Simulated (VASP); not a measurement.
# PdS2 (Fm-3m) in VASP: a series of runs

Aim: see how the results for PdS2 move with the level of theory and the settings. Levels: r2SCAN, PBE. Tasks: single point.

Everything below comes from runs of VASP 6.6.1. Logs are shortened: lines on timing, memory, paths and dates and some standing lists are left out, and cuts for length are marked.

## Step 1: The cell of the first run

It takes space group Fm-3m (No. 225, cubic). The conventional cell has a = 6.015 Å, b = 6.015 Å, c = 6.015 Å, α = 90.00°, β = 90.00°, γ = 90.00°. Pd (site symmetry m-3m) has 8 S at 2.60 Å within 3.4 Å. S (site symmetry -43m) has 4 Pd at 2.60 Å and 6 S at 3.01 Å within 3.4 Å.

## Step 2: Single point, r2SCAN (18.13 Å³/atom)

The input, POSCAR:

```
PdS2
1.0
    0.0000000000      3.0074795030      3.0074795030
    3.0074795030      0.0000000000      3.0074795030
    3.0074795030      3.0074795030      0.0000000000
Pd S
1 2
Direct
    0.0000000000      0.0000000000      0.0000000000
    0.2500000000      0.2500000000      0.2500000000
    0.7500000000      0.7500000000      0.7500000000
```

The input, INCAR.step1:

```
SYSTEM = PdS2
  ALGO = Normal
  EDIFF = 1E-5
  ENCUT = 550
  GGA = PE
  GGA_COMPAT = .FALSE.
  ISMEAR = -1
  LASPH = .TRUE.
  LCHARG = .FALSE.
  LREAL = .FALSE.
  LWAVE = .TRUE.
  NBANDS = 18
  NELM = 120
  PREC = Accurate
  SIGMA = 0.02
```

The input, INCAR.step2:

```
SYSTEM = PdS2
  ALGO = Normal
  EDIFF = 1E-6
  ENCUT = 550
  GGA_COMPAT = .FALSE.
  ISIF = 2
  ISMEAR = -1
  ISTART = 1
  LASPH = .TRUE.
  LCHARG = .FALSE.
  LMIXTAU = .TRUE.
  LREAL = .FALSE.
  LWAVE = .FALSE.
  METAGGA = R2SCAN
  NBANDS = 18
  NELM = 120
  PREC = Accurate
  SIGMA = 0.02
```

The input, KPOINTS:

```
k-points
0
G
  6 6 6
  0 0 0
```

Potentials or basis: VASP PAW PBE potentials, release 64 (Pd, S).

The run is started by

```bash
cat potpaw_PBE.64/Pd/POTCAR potpaw_PBE.64/S/POTCAR > POTCAR
cp INCAR.step1 INCAR
mpirun -np 1 vasp_std > vasp.out
cp INCAR.step2 INCAR
mpirun -np 1 vasp_std > vasp.out
```

OUTCAR:

```text
SYSTEM = PdS2
   EDIFF = 1E-6
   ENCUT = 550
   ISIF = 2
   ISMEAR = -1
   ISTART = 1
   LASPH = .TRUE.
   LREAL = .FALSE.
   METAGGA = R2SCAN
   NELM = 120
   PREC = Accurate

 ion  position               nearest neighbor table
   1  0.000  0.000  0.000-   2 2.60   3 2.60   3 2.60   3 2.60   3 2.60   2 2.60   2 2.60   2 2.60

   2  0.250  0.250  0.250-   1 2.60   1 2.60   1 2.60   1 2.60
   3  0.750  0.750  0.750-   1 2.60   1 2.60   1 2.60   1 2.60

  LATTYP: Found a face centered cubic cell.
 ALAT       =     6.0149590060

  Lattice vectors:

 A1 = (   0.0000000000,   3.0074795030,   3.0074795030)
 A2 = (   3.0074795030,   0.0000000000,   3.0074795030)
 A3 = (   3.0074795030,   3.0074795030,   0.0000000000)

Analysis of symmetry for initial positions (statically):
=====================================================================
 Subroutine PRICEL returns:
 Original cell was already a primitive cell.

 Routine SETGRP: Setting up the symmetry group for a
 face centered cubic supercell.

 Subroutine GETGRP returns: Found 48 space group operations
 (whereof 48 operations were pure point group operations)
 out of a pool of 48 trial point group operations.

The static configuration has the point symmetry O_h .

Analysis of symmetry for dynamics (positions and initial velocities):
=====================================================================
 Subroutine PRICEL returns:
 Original cell was already a primitive cell.

 Routine SETGRP: Setting up the symmetry group for a
 face centered cubic supercell.

 Subroutine GETGRP returns: Found 48 space group operations
 (whereof 48 operations were pure point group operations)
 out of a pool of 48 trial point group operations.

The dynamic configuration has the point symmetry O_h .

 Subroutine INISYM returns: Found 48 space group operations
 (whereof 48 operations are pure point group operations),
 and found     1 'primitive' translations

----------------------------------------------------------------------------------------

                                     Primitive cell

  volume of cell :      54.4049

  direct lattice vectors                    reciprocal lattice vectors
     0.000000000  3.007479503  3.007479503    -0.166252172  0.166252172  0.166252172
     3.007479503  0.000000000  3.007479503     0.166252172 -0.166252172  0.166252172
[... 76 lines left out ...]
   ENCUT  =  550.0 eV  40.42 Ry    6.36 a.u.   8.13  8.13  8.13*2*pi/ulx,y,z
   NELM   =    120;   NELMIN=  2; NELMDL=  0     # of ELM steps
   EDIFF  = 0.1E-05   stopping-criterion for ELM
   LREAL  =      F    real-space projection
   EDIFFG = 0.1E-04   stopping-criterion for IOM
   NSW    =      0    number of steps for IOM
   IBRION =     -1    ionic relax: 0-MD 1-quasi-New 2-CG
   NFREE  =      0    steps in history (QN), initial steepest desc. (CG)
   ISIF   =      2    stress and relaxation
   ISYM   =      2    0-nonsym 1-usesym 2-fastsym
   POTIM  = 0.5000    time-step for ionic-motion
   TEBEG  =    0.0;   TEEND  =   0.0 temperature during run
   PSTRESS=    0.0 pullay stress
   NELECT =      22.0000    total number of electrons
   NUPDOWN=      -1.0000    fix difference up-down
   EMIN   =  10.00;   EMAX   =-10.00  energy-range for DOS
   EFERMI =   0.00;   METHOD = LEGACY
   ISMEAR =    -1;   SIGMA  =   0.02  broadening in eV -4-tet -1-fermi 0-gaus
   EFERMI_NEDOS =   21; number of points for ismear=-14 and -15
   IALGO  =     38    algorithm
   IMIX   =      4    mixing-type and parameters
     AMIX     =   0.40;   BMIX     =  1.00
     AMIX_MAG =   1.60;   BMIX_MAG =  1.00
  volume/ion in A,a.u.               =      18.13       122.38
  Fermi-wavevector in a.u.,A,eV,Ry     =   1.210607  2.287715 19.940269  1.465568
  Thomas-Fermi vector in A             =   2.346148
   LORBIT       =      0    0 simple, 1 ext, 2 COOP (PROOUT), +10 PAW based schemes
   METAGGA = R2SCAN    functional components
   LHFCALC =     F    Hartree Fock is set to
   AEXX    =    0.0000 exact exchange contribution
   IVDW    =     0    specifies the selected vdW correction
   LEPSILON=     F    determine dielectric tensor
   LRPA    =     F    only Hartree local field effects (RPA)
 non-spin polarized calculation
  energy-cutoff  :      550.00
  volume of cell :       54.40
 maximum number of plane-waves:      1639
 NGX is ok and might be reduce to    36
   NGX = 17   NGY = 17   NGZ = 17

 number of electron      21.9999999 magnetization

 Free energy of the ion-electron system (eV)
  ---------------------------------------------------
  ext. energy  EPLUGINS =         0.00000000
  ---------------------------------------------------
  free energy    TOTEN  =       -38.17814475 eV

  energy without entropy =      -38.16893568  energy(sigma->0) =      -38.17354022

 E-fermi :   6.8257     XC(G=0): -11.3844

 val. band max:        6.8183838683   @ k =  -0.1667   0.1667   0.0000
 cond. band min:       6.8258808424   @ k =   0.5000   0.3333   0.0000
 fundamental gap:      0.0074969741
 Fermi energy:         6.8257026043

 k-point     1 :       0.0000    0.0000    0.0000
  band No.  band energies     occupation
      1      -9.1733      2.00000
      2      -5.0093      2.00000
      3       0.3081      2.00000
      4       0.3081      2.00000
      5       0.3081      2.00000
      6       3.1846      2.00000
[... 313 lines left out ...]
      5       1.7949      2.00000
      6       2.3401      2.00000
[... 10 lines left out ...]
     17      16.7520      0.00000
     18      17.4670      0.00000

------------------------ aborting loop because EDIFF is reached ----------------------------------------

  FORCE on cell =-STRESS in cart. coord.  units (eV):
  Direction    XX          YY          ZZ          XY          YZ          ZX
  --------------------------------------------------------------------------------------
  -------------------------------------------------------------------------------------
  Total       -1.0967917     -1.0967917     -1.0967917      0.0000000      0.0000000      0.0000000
  in kB      -32.2995670    -32.2995670    -32.2995670      0.0000000      0.0000000      0.0000000
  external PRESSURE =     -32.2995670 kB  Pullay stress =       0.0000000 kB

 VOLUME and BASIS-vectors are now :
 -----------------------------------------------------------------------------
  energy-cutoff  :      550.00
  volume of cell :       54.40
      direct lattice vectors                 reciprocal lattice vectors
     0.000000000  3.007479503  3.007479503    -0.166252172  0.166252172  0.166252172
     3.007479503  0.000000000  3.007479503     0.166252172 -0.166252172  0.166252172
     3.007479503  3.007479503  0.000000000     0.166252172  0.166252172 -0.166252172

 POSITION                                       TOTAL-FORCE (eV/Angst)
 -----------------------------------------------------------------------------------
      0.00000      0.00000      0.00000         0.000000      0.000000     -0.000000
      1.50374      1.50374      1.50374        -0.000000      0.000000      0.000000
      4.51122      4.51122      4.51122        -0.000000     -0.000000     -0.000000
 -----------------------------------------------------------------------------------
    total drift:                               -0.000000      0.000000      0.000000

  FREE ENERGIE OF THE ION-ELECTRON SYSTEM (eV)
  ---------------------------------------------------
  free  energy   TOTEN  =       -38.1781447542 eV

  energy  without entropy=      -38.1689356830  energy(sigma->0) =      -38.17354022
```

OUTCAR.step1:

```text
SYSTEM = PdS2
   EDIFF = 1E-5
   ENCUT = 550
   GGA = PE
   ISMEAR = -1
   LASPH = .TRUE.
   LREAL = .FALSE.
   NELM = 120
[... 548 lines left out ...]
      0.00000      0.00000      0.00000        -0.000000     -0.000000     -0.000000
      1.50374      1.50374      1.50374         0.000000      0.000000      0.000000
      4.51122      4.51122      4.51122        -0.000000     -0.000000     -0.000000
 -----------------------------------------------------------------------------------
    total drift:                               -0.000000      0.000000      0.000000

  FREE ENERGIE OF THE ION-ELECTRON SYSTEM (eV)
  ---------------------------------------------------
  free  energy   TOTEN  =       -12.7520470707 eV

  energy  without entropy=      -12.7429357936  energy(sigma->0) =      -12.74749143
```

OSZICAR.step1:

```text
N       E                     dE             d eps       ncg     rms          rms(c)
DAV:   1     0.122610919438E+03    0.12261E+03   -0.10622E+04   576   0.114E+03
DAV:   2    -0.726209479636E+01   -0.12987E+03   -0.12599E+03   692   0.233E+02
DAV:   3    -0.133650020440E+02   -0.61029E+01   -0.59935E+01   736   0.506E+01
DAV:   4    -0.134372954648E+02   -0.72293E-01   -0.72251E-01   736   0.618E+00
DAV:   5    -0.134385795018E+02   -0.12840E-02   -0.12840E-02   720   0.795E-01    0.156E+01
DAV:   6    -0.137678443643E+02   -0.32926E+00   -0.92673E+00   608   0.274E+01    0.141E+01
DAV:   7    -0.127597026345E+02    0.10081E+01   -0.23946E+00   606   0.174E+01    0.636E+00
DAV:   8    -0.128104332928E+02   -0.50731E-01   -0.48038E-01   616   0.513E+00    0.278E+00
DAV:   9    -0.127536185791E+02    0.56815E-01   -0.23243E-01   604   0.454E+00    0.659E-01
DAV:  10    -0.127531919397E+02    0.42664E-03   -0.15768E-02   642   0.117E+00    0.407E-01
DAV:  11    -0.127520689882E+02    0.11230E-02   -0.39055E-03   654   0.533E-01    0.104E-01
DAV:  12    -0.127521523284E+02   -0.83340E-04   -0.39496E-04   688   0.130E-01    0.108E-01
DAV:  13    -0.127520390882E+02    0.11324E-03   -0.21747E-04   612   0.133E-01    0.123E-02
DAV:  14    -0.127520470707E+02   -0.79825E-05   -0.32973E-05   590   0.360E-02
   1 F= -.12752047E+02 E0= -.12747491E+02  d E =-.911128E-02
```

It used 62 s of CPU time on 1 thread of Intel Xeon 8481C, with other jobs on the host.

Results:

* Free energy: -38.1781 eV
* Pressure: -3.2 GPa
* Band gap on the k mesh: zero (bands 11 and 12 overlap by 0.46 eV)

Levels at points of the mesh, in eV from the Fermi level:
```
           k point  band 7  band 8  band 9  band 10  band 11  band 12  band 13  band 14  band 15  band 16
(0.00, 0.00, 0.00)   -3.64   -1.12   -1.12    -1.12    -0.03    -0.03    -0.03     4.70     4.70     4.70
(0.50, 0.00, 0.00)   -3.51   -3.47   -3.47    -3.37    -2.13     0.09     0.09     6.95     7.29     8.82
(0.50, 0.50, 0.00)   -4.36   -3.33   -3.24    -2.44     0.42     1.16     1.16     3.38     8.10     8.38
```

Caveat: the cell stands under tension; the structure was generated, so it needn't be the stable form of PdS2; the PAW data sets were made with another functional, which shifts forces and pressure a little.

(Part 1 of 2 ends here.)

The gap in the log of VASP goes by the Fermi energy; the results here count the filled bands.